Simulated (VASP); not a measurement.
All values below come from rev-vdW-DF2, VASP's PBE PAW potentials (set 64) (plane waves; VASP 6.6.1).

The input files of a VASP run:

**POSCAR**
```
PtTe2
1.0
  2.0377243103  -3.5294416474   0.0000000000
  2.0377243103   3.5294416474   0.0000000000
  0.0000000000   0.0000000000   5.2086018790
Te Pt
2 1
Cartesian
  2.0377243103   1.1764829021   1.3675654997
  2.0377243103  -1.1764829021   3.8410363793
  0.0000000000   0.0000000000   0.0000000000
```

### INCAR
```
LMAXMIX = 6   # l cut-off of mixed one-centre charges
ALGO = Normal   # blocked Davidson
NELM = 100   # most electronic steps
LCHARG = .FALSE.
EDIFF = 1E-6   # SCF stop (eV)
LREAL = .FALSE.   # projection in real space or not
PARAM1 = 0.1234568
LUSE_VDW = .TRUE.
NSW = 60   # most ionic steps
ISIF = 3
GGA = MK
EDIFFG = -0.02
LWAVE = .FALSE.
ENCUT = 520
IBRION = 2   # conjugate gradients
LASPH = .TRUE.   # aspherical one-centre terms
PREC = Accurate
ZAB_VDW = -1.8867
PARAM2 = 0.7114
SYSTEM = PtTe2
ISMEAR = 1
AGGAC = 0.0
SIGMA = 0.1
```

File KPOINTS:
```
kpoints
0
gamma
 8 8 6
```

POTCAR, in this order: Te Pt (PBE.64 set). Program: vasp_std.

Output

OSZICAR:
```
       N       E                     dE             d eps       ncg     rms          rms(c)
DAV:   1     0.113365664285E+03    0.11337E+03   -0.94179E+03  1500   0.125E+03
DAV:   2    -0.424439946395E+01   -0.11761E+03   -0.11487E+03  1899   0.216E+02
DAV:   3    -0.851724788100E+01   -0.42728E+01   -0.42420E+01  1872   0.444E+01
DAV:   4    -0.857232312738E+01   -0.55075E-01   -0.55047E-01  1991   0.541E+00
DAV:   5    -0.857297996711E+01   -0.65684E-03   -0.65683E-03  1907   0.489E-01    0.127E+01
DAV:   6    -0.832738288194E+01    0.24560E+00   -0.25401E+00  1514   0.145E+01    0.855E+00
DAV:   7    -0.821484034316E+01    0.11254E+00   -0.62135E-01  1514   0.802E+00    0.372E+00
DAV:   8    -0.819310842053E+01    0.21732E-01   -0.67259E-02  1591   0.221E+00    0.103E+00
DAV:   9    -0.819104897196E+01    0.20594E-02   -0.91731E-03  1675   0.895E-01    0.461E-01
DAV:  10    -0.819112401099E+01   -0.75039E-04   -0.13475E-03  1682   0.259E-01    0.781E-02
DAV:  11    -0.819109918074E+01    0.24830E-04   -0.19152E-04  1738   0.117E-01    0.528E-02
DAV:  12    -0.819109984933E+01   -0.66858E-06   -0.11938E-05  1759   0.245E-02    0.340E-02
DAV:  13    -0.819109839651E+01    0.14528E-05   -0.36461E-06  1315   0.145E-02    0.705E-03
DAV:  14    -0.819109792393E+01    0.47258E-06   -0.18803E-06   807   0.119E-02
   1 F= -.81910979E+01 E0= -.81913265E+01  d E =-.819110E+01
```

### OUTCAR
```
------------------------ aborting loop because EDIFF is reached ----------------------------------------
  FORCE on cell =-STRESS in cart. coord.  units (eV):
  Direction    XX          YY          ZZ          XY          YZ          ZX
  --------------------------------------------------------------------------------------
  Total       -0.0105758     -0.0105758     -0.0070437      0.0000000     -0.0000000     -0.0000000
  in kB       -0.2261623     -0.2261622     -0.1506293      0.0000000     -0.0000000     -0.0000000
  external PRESSURE =      -0.2009846 kB  Pullay stress =       0.0000000 kB
  volume of cell :       74.92
      direct lattice vectors                 reciprocal lattice vectors
     2.037724310 -3.529441647  0.000000000     0.245371760 -0.141665467  0.000000000
     2.037724310  3.529441647  0.000000000     0.245371760  0.141665467  0.000000000
     0.000000000  0.000000000  5.208601879     0.000000000  0.000000000  0.191990101
  FREE ENERGIE OF THE ION-ELECTRON SYSTEM (eV)
  ---------------------------------------------------
  free  energy   TOTEN  =        -8.1910979239 eV

  energy  without entropy=       -8.1917837432  energy(sigma->0) =       -8.19132653

 reached required accuracy - stopping structural energy minimisation
```
(Selected blocks of OUTCAR.)

The compound is PtTe2 in the 1T layered structure. It was relaxed first. The start is the result of an earlier pass.
